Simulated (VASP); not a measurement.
Input:

```
CELL_PARAMETERS angstrom
      1.23317     0.71197     3.35936
     -1.23317     0.71197     3.35936
      0.00000    -1.42394     3.35936
ATOMIC_POSITIONS crystal
  C  0.16665 0.16665 0.16665
  C  0.83335 0.83335 0.83335
```

Calculation: PBE GGA with D3 dispersion (Becke-Johnson damping), VASP's PBE PAW potentials (set 64) (plane waves; VASP 6.6.1). Settings: 520 eV cut-off, 28×28×28 Γ-centred mesh, Gaussian smearing of 0.010 eV, potentials C.

Q: Estimate the energy per atom (σ→0).

A: 
* **energy per atom (σ→0)**: -9.368 eV/atom

The absolute energy has meaning only against runs of the same code, potentials and settings.

The structure comes from a measured C entry (R-3m) of the Crystallography Open Database, whose conditions weren't checked. It was relaxed first.
